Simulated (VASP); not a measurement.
## Converging a slab model of Li(110)

How far does the level below the vacuum of Li(110) depend on the numerical settings, and how far on the functional?

Calculated with VASP 6.6.1; PBEsol; plane waves and PAW (Li), in the first sound run; inputs show where later runs differ.

Report form: the programs' logs are mostly left out.

## 1. The structure

The cell holds 7 atoms: 7 Li. Its edges and angles: a = 3.022 Å, b = 3.022 Å, c = 32.807 Å, α = 90.0°, β = 90.0°, γ = 70.5°. Vacuum lies along c.

Structure file:

```cif
data_structure
_symmetry_space_group_name_H-M 'P 1'
_symmetry_Int_Tables_number 1
_cell_length_a 3.0224
_cell_length_b 3.0224
_cell_length_c 32.8068
_cell_angle_alpha 90.000
_cell_angle_beta 90.000
_cell_angle_gamma 70.529
_cell_volume 282.55
loop_
_atom_site_label
_atom_site_type_symbol
_atom_site_fract_x
_atom_site_fract_y
_atom_site_fract_z
_atom_site_occupancy
Li1 Li 0.00000 0.00000 0.27433 1
Li2 Li 0.50000 0.50000 0.34956 1
Li3 Li 0.00000 0.00000 0.42478 1
Li4 Li 0.50000 0.50000 0.50000 1
Li5 Li 0.00000 0.00000 0.57522 1
Li6 Li 0.50000 0.50000 0.65044 1
Li7 Li 0.00000 0.00000 0.72567 1
```

## 2. The base run

The base run sets the number that all others are held against.

Contents of INCAR:

```
SYSTEM = Li
PREC = Normal
ENCUT = 350
EDIFF = 1E-06
NELM = 120
ISMEAR = 1
SIGMA = 0.1
LREAL = .FALSE.
ALGO = Normal
GGA = PS
NBANDS = 10
LORBIT = 11
LWAVE = .FALSE.
LCHARG = .FALSE.
KPAR = 4
IDIPOL = 3
LDIPOL = .TRUE.
DIPOL = 0.5 0.5 0.5
LVHAR = .TRUE.
LVACPOTAV = .TRUE.
NEDOS = 1500
```

Contents of POSCAR:

```
Li
1.0
    2.4678026663     -1.7450000000      0.0000000000
    2.4678026663      1.7450000000      0.0000000000
    0.0000000000      0.0000000000     32.8068159980
Li
7
Direct
    0.0000000000      0.0000000000      0.2743332361
    0.5000000000      0.5000000000      0.3495554908
    0.0000000000      0.0000000000      0.4247777454
    0.5000000000      0.5000000000      0.5000000000
    0.0000000000      0.0000000000      0.5752222546
    0.5000000000      0.5000000000      0.6504445092
    0.0000000000      0.0000000000      0.7256667639
```

Contents of KPOINTS:

```
Automatic mesh
0
Gamma
9 9 1
0 0 0
```

PAW data sets: Li (PBE family, release 64).

The run is started by

```console
> mpirun -np 4 vasp_std
```

Elapsed: 5.6 s, on 4 MPI ranks of Intel Xeon 6975P-C (Granite Rapids), shared host; peak memory 0.71 GiB.

This run has no spin polarisation. Its electron count is odd, so without a moment it is a metal by construction. The PAW data sets were made with PBE, which is usual practice but a small mismatch for other functionals.

This step gave:

```
electronic cycles                          : 23
electrons                                  : 7
free energy (TOTEN)                        : -13.16 eV
energy at zero smearing                    : -13.16 eV
Fermi energy                               : -1.299 eV
metallic                                   : yes
dipole moment                              : 0, 0, 0 e·Å
vacuum levels                              : 1.973, 1.973 eV
work functions of the upper and lower face : 3.272, 3.272 eV
highest filled level below the vacuum      : 3.272 eV
```

The planar average of the electrostatic potential oscillates, so the rows of the table below give means over windows of 2.41 Å about each position, cut where the curve ends. Its maxima inside the range that stand out by 2 % of the span (Å: eV): 10.3: 1.81, 12.7: 1.87, 15.2: 1.87, 17.6: 1.87, 20.1: 1.87, 22.5: 1.81. Its minima: 9.0: -3.38, 11.5: -3.05, 13.9: -3.02, 16.4: -3.02, 18.9: -3.02, 21.3: -3.05, 23.8: -3.38.

Zero at the Fermi level. The planar average of the electrostatic potential by height; means over each step:

height (Å), planar average of the electrostatic potential (eV) and a bar from the least value:
```
     1.21       3.27 ##############################
     3.62       3.27 ##############################
     6.03       3.15 #############################
     8.44      -0.41 
    10.85      -0.33 #
    13.26      -0.29 #
    15.67      -0.26 #
    18.08      -0.27 #
    20.48      -0.26 #
    22.90      -0.38 
    25.30       1.65 #################
    27.72       3.25 ##############################
    30.12       3.27 ##############################
    32.54       3.27 ##############################
```

Density of states in the PAW spheres, an atom over height of the layer and energy from the Fermi level.

Ten even steps from '_' (0.000 states/eV) to '@' (0.138 states/eV), each cell a mean:
```
@@@@@@@@@@@@@@
##****##****##
**************
****##**##****
==============
==============
--==========--
::--::--::--::
::--::--::--::
..::......::..
______________
______________
______________
______________
______________
______________
______________
______________
______________
______________
______________
______________
```
Columns: height of the layer (Å) from 9 to 23.8; rows upwards: energy from the Fermi level (eV) from -7.9 to 0.5.

Force by atom:

```tsv
atom	x (eV/Å)	y (eV/Å)	z (eV/Å)	size
Li1	0.0000	0.0000	0.0828	0.0828
Li2	0.0000	0.0000	-0.0553	0.0553
Li3	0.0000	0.0000	-0.0215	0.0215
Li4	0.0000	0.0000	0.0000	0.0000
Li5	0.0000	0.0000	0.0215	0.0215
Li6	0.0000	0.0000	0.0553	0.0553
Li7	0.0000	0.0000	-0.0828	0.0828
```

The highest filled level lies 3.27 eV below the vacuum at the upper face.

The map of layer states is cut here 0.5 eV above the Fermi level, so it leaves out the states above that.

## 3. Another mesh, mesh points along a 3, k-mesh 3×3×1

The mesh decides how well the Fermi level or the band edge is found.

INCAR: that of step 2 with these lines changed.

```diff
@@ -14,3 +14,3 @@
 LCHARG = .FALSE.
-KPAR = 4
+NCORE = 4
 IDIPOL = 3
@@ -20,2 +20 @@
 LVACPOTAV = .TRUE.
-NEDOS = 1500
```

POSCAR is that of step 2.

Contents of KPOINTS:

```
Automatic mesh
0
Gamma
3 3 1
0 0 0
```

The run is started by

```console
> mpirun -np 4 vasp_std
```

It took 1.6 s on 4 MPI ranks; peak memory 0.42 GiB; 4.8 s of CPU time.

Numbers from this step:

| Quantity | Value |
| --- | --- |
| free energy (TOTEN) | -13.64 eV |
| energy at zero smearing | -13.64 eV |
| Fermi energy | -1.351 eV |
| vacuum levels | 1.851, 1.851 eV |
| work functions of the upper and lower face | 3.202, 3.202 eV |
| highest filled level below the vacuum | 3.202 eV |

Force by atom:

```tsv
atom	x (eV/Å)	y (eV/Å)	z (eV/Å)	size
Li1	0.000	0.000	0.165	0.165
Li2	0.000	0.000	-0.134	0.134
Li3	0.000	0.000	0.023	0.023
Li4	0.000	0.000	0.000	0.000
Li5	0.000	0.000	-0.023	0.023
Li6	0.000	0.000	0.134	0.134
Li7	0.000	0.000	-0.165	0.165
```

Against the base run its depth below the vacuum changes by -0.07 eV and the energy by -68.0 meV an atom.

## 4. Another mesh, mesh points along a 6, k-mesh 6×6×1

INCAR: that of step 3 with these lines changed.

```diff
@@ -14,3 +14,3 @@
 LCHARG = .FALSE.
-NCORE = 4
+KPAR = 4
 IDIPOL = 3
```

POSCAR is that of step 3.

Contents of KPOINTS:

```
Automatic mesh
0
Gamma
6 6 1
0 0 0
```

The run is started by

```console
> mpirun -np 4 vasp_std
```

Run time: 4 s. Hardware: 4 MPI ranks; peak memory 0.64 GiB.

Against the base run its depth below the vacuum changes by +0.10 eV and the energy by +12.9 meV an atom.

## 5. Another mesh, mesh points along a 12, k-mesh 12×12×1

INCAR is that of step 4.

POSCAR is that of step 4.

Contents of KPOINTS:

```
Automatic mesh
0
Gamma
12 12 1
0 0 0
```

The run is started by

```console
> mpirun -np 4 vasp_std
```

Wall time 7.4 s (4 MPI ranks); peak memory 0.77 GiB; 28 s of CPU time.

Against the base run its depth below the vacuum changes by -0.05 eV and the energy by +3.8 meV an atom.

## 6. The series together

Times are for 4 MPI ranks of Intel Xeon 6975P-C (Granite Rapids), shared host. The series side by side:

```tsv
no.	mesh points along a	highest filled level below the vacuum (eV)	energy at zero smearing (eV)	time	memory (GiB)
1	3	3.202	-13.64	1.6 s	0.42
2	6	3.377	-13.07	4 s	0.64
3	12	3.225	-13.14	7.4 s	0.77
```

## 7. Another vacuum, vacuum width 5

Too little vacuum lets the faces of neighbouring images overlap, and too much only costs plane waves.

INCAR is that of step 5.

Contents of POSCAR:

```
Li
1.0
    2.4678026663     -1.7450000000      0.0000000000
    2.4678026663      1.7450000000      0.0000000000
    0.0000000000      0.0000000000     19.8068159980
Li
7
Direct
    0.0000000000      0.0000000000      0.1262191763
    0.5000000000      0.5000000000      0.2508127842
    0.0000000000      0.0000000000      0.3754063921
    0.5000000000      0.5000000000      0.5000000000
    0.0000000000      0.0000000000      0.6245936079
    0.5000000000      0.5000000000      0.7491872158
    0.0000000000      0.0000000000      0.8737808237
```

Contents of KPOINTS:

```
Automatic mesh
0
Gamma
9 9 1
0 0 0
```

The run is started by

```console
> mpirun -np 4 vasp_std
```

The job ended after 2.6 s (4 MPI ranks; peak memory 0.57 GiB).

Numbers from this step:

| Item | Value |
| --- | --- |
| electronic cycles | 14 |
| free energy (TOTEN) | -13.25 eV |
| Fermi energy | -0.0543 eV |

Force by atom:

```tsv
atom	x (eV/Å)	y (eV/Å)	z (eV/Å)	size
Li1	0.0000	0.0000	-0.0314	0.0314
Li2	0.0000	0.0000	-0.0516	0.0516
Li3	0.0000	0.0000	-0.0055	0.0055
Li4	0.0000	0.0000	0.0000	0.0000
Li5	0.0000	0.0000	0.0055	0.0055
Li6	0.0000	0.0000	0.0516	0.0516
Li7	0.0000	0.0000	0.0314	0.0314
```

The program found no flat vacuum in this gap and printed no vacuum level, so no level below the vacuum can be given.

## 8. Another vacuum, vacuum width 8

INCAR is that of step 7.

Contents of POSCAR:

```
Li
1.0
    2.4678026663     -1.7450000000      0.0000000000
    2.4678026663      1.7450000000      0.0000000000
    0.0000000000      0.0000000000     22.8068159980
Li
7
Direct
    0.0000000000      0.0000000000      0.1753861653
    0.5000000000      0.5000000000      0.2835907768
    0.0000000000      0.0000000000      0.3917953884
    0.5000000000      0.5000000000      0.5000000000
    0.0000000000      0.0000000000      0.6082046116
    0.5000000000      0.5000000000      0.7164092232
    0.0000000000      0.0000000000      0.8246138347
```

KPOINTS is that of step 7.

The run is started by

```console
> mpirun -np 4 vasp_std
```

The job ended after 3.4 s (4 MPI ranks; peak memory 0.61 GiB).

The program found no flat vacuum in this gap and printed no vacuum level, so no level below the vacuum can be given.

## 9. Another vacuum, vacuum width 24

INCAR is that of step 8.

Contents of POSCAR:

```
Li
1.0
    2.4678026663     -1.7450000000      0.0000000000
    2.4678026663      1.7450000000      0.0000000000
    0.0000000000      0.0000000000     38.8068159980
Li
7
Direct
    0.0000000000      0.0000000000      0.3092240291
    0.5000000000      0.5000000000      0.3728160194
    0.0000000000      0.0000000000      0.4364080097
    0.5000000000      0.5000000000      0.5000000000
    0.0000000000      0.0000000000      0.5635919903
    0.5000000000      0.5000000000      0.6271839806
    0.0000000000      0.0000000000      0.6907759709
```

KPOINTS is that of step 8.

The run is started by

```console
> mpirun -np 4 vasp_std
```

The job ended after 6.6 s (4 MPI ranks; peak memory 0.74 GiB; 24 s of CPU time).

Against the base run its depth below the vacuum changes by +0.00 eV and the energy by -0.0 meV an atom.

## 10. Side by side

Times are for 4 MPI ranks of Intel Xeon 6975P-C (Granite Rapids), shared host. The runs compared:

```tsv
no.	vacuum width	electronic cycles	free energy (TOTEN) (eV)	pressure (GPa)	time	memory (GiB)
1	5	14	-13.25	-0.6432	2.6 s	0.57
2	8	18	-13.16	-0.4089	3.4 s	0.61
3	24	23	-13.16	-0.2422	6.6 s	0.74
```

## 11. A lower cutoff, ENCUT 210

A lower cutoff is cheaper, and the test is whether a potential difference survives it better than the total energy.

INCAR: that of step 9 with these lines changed.

```diff
@@ -2,3 +2,3 @@
 PREC = Normal
-ENCUT = 350
+ENCUT = 210
 EDIFF = 1E-06
```

Contents of POSCAR:

```
Li
1.0
    2.4678026663     -1.7450000000      0.0000000000
    2.4678026663      1.7450000000      0.0000000000
    0.0000000000      0.0000000000     32.8068159980
Li
7
Direct
    0.0000000000      0.0000000000      0.2743332361
    0.5000000000      0.5000000000      0.3495554908
    0.0000000000      0.0000000000      0.4247777454
    0.5000000000      0.5000000000      0.5000000000
    0.0000000000      0.0000000000      0.5752222546
    0.5000000000      0.5000000000      0.6504445092
    0.0000000000      0.0000000000      0.7256667639
```

KPOINTS is that of step 9.

The run is started by

```console
> mpirun -np 4 vasp_std
```

Run time: 3 s. Hardware: 4 MPI ranks; peak memory 0.55 GiB; 10 s of CPU time.

Numbers from this step:

- Fermi energy: -1.298 eV
- vacuum levels: 1.973, 1.973 eV
- work functions of the upper and lower face: 3.271, 3.271 eV
- highest filled level below the vacuum: 3.271 eV

Against the base run its depth below the vacuum changes by -0.00 eV and the energy by +0.9 meV an atom.

## 12. A lower cutoff, ENCUT 280

INCAR: that of step 11 with these lines changed.

```diff
@@ -2,3 +2,3 @@
 PREC = Normal
-ENCUT = 210
+ENCUT = 280
 EDIFF = 1E-06
```

POSCAR is that of step 11.

KPOINTS is that of step 11.

The run is started by

```console
> mpirun -np 4 vasp_std
```

Elapsed: 3.8 s, on 4 MPI ranks; peak memory 0.6 GiB.

This step gave:

| Item | Value |
| --- | --- |
| Fermi energy | -1.299 eV |
| work functions of the upper and lower face | 3.272, 3.272 eV |
| highest filled level below the vacuum | 3.272 eV |

Against the base run its depth below the vacuum changes by +0.00 eV and the energy by +0.0 meV an atom.

## 13. Another smearing width, SIGMA 0.02

The width trades sharpness at the Fermi level against the mesh needed.

INCAR: that of step 12 with these lines changed.

```diff
@@ -2,3 +2,3 @@
 PREC = Normal
-ENCUT = 280
+ENCUT = 350
 EDIFF = 1E-06
@@ -6,3 +6,3 @@
 ISMEAR = 1
-SIGMA = 0.1
+SIGMA = 0.02
 LREAL = .FALSE.
```

POSCAR is that of step 12.

KPOINTS is that of step 12.

The run is started by

```console
> mpirun -np 4 vasp_std
```

Run time: 5.6 s. Hardware: 4 MPI ranks; peak memory 0.7 GiB.

Numbers from this step:

| Property | Result |
| --- | --- |
| Fermi energy | -1.301 eV |
| vacuum levels | 1.978, 1.978 eV |
| work functions of the upper and lower face | 3.279, 3.279 eV |
| highest filled level below the vacuum | 3.279 eV |

Against the base run its depth below the vacuum changes by +0.01 eV and the energy by +0.1 meV an atom.

## 14. Another smearing width, SIGMA 0.4

INCAR: that of step 13 with these lines changed.

```diff
@@ -6,3 +6,3 @@
 ISMEAR = 1
-SIGMA = 0.02
+SIGMA = 0.4
 LREAL = .FALSE.
```

POSCAR is that of step 13.

KPOINTS is that of step 13.

The run is started by

```console
> mpirun -np 4 vasp_std
```

Wall time 5.6 s (4 MPI ranks); peak memory 0.7 GiB; 21 s of CPU time.

Numbers from this step:

```
energy at zero smearing                    : -13.17 eV
Fermi energy                               : -1.298 eV
vacuum levels                              : 1.969, 1.969 eV
work functions of the upper and lower face : 3.267, 3.267 eV
highest filled level below the vacuum      : 3.267 eV
```

Against the base run its depth below the vacuum changes by -0.01 eV and the energy by -0.8 meV an atom.

## 15. All levels side by side

Times are for 4 MPI ranks of Intel Xeon 6975P-C (Granite Rapids), shared host. The runs compared:

```tsv
no.	run	cutoff used less the lowest (eV)	pressure (GPa)	highest filled level below the vacuum (eV)	time	memory (GiB)
1	base run	140	-0.2865	3.272	5.6 s	0.71
2	series over the cutoff	0	-0.2953	3.271	3 s	0.55
3	series over the cutoff	70	-0.2860	3.272	3.8 s	0.6
4	series over the smearing	140	-0.2889	3.279	5.6 s	0.7
5	series over the smearing	140	-0.2950	3.267	5.6 s	0.7
```

[end of part 1 of 2]

[Lines on the potential files, build, host, timing and source positions are cut from VASP's logs without a mark.]

[Logs are printed without paths, hosts, clocks, repeated set-up lines and the standing remarks that a program may print on its own settings, such as how far it seeks lower states.]

[Hosts, paths, dates, database ids (printed as entryN), source tags and the programs' standing remarks are cut or masked in the printed files.]

[Runs that stopped without an error message from VASP are left out.]

[In band tables of VASP the shares of atoms and orbitals are scaled to a sum of 1 inside the atoms' spheres.]
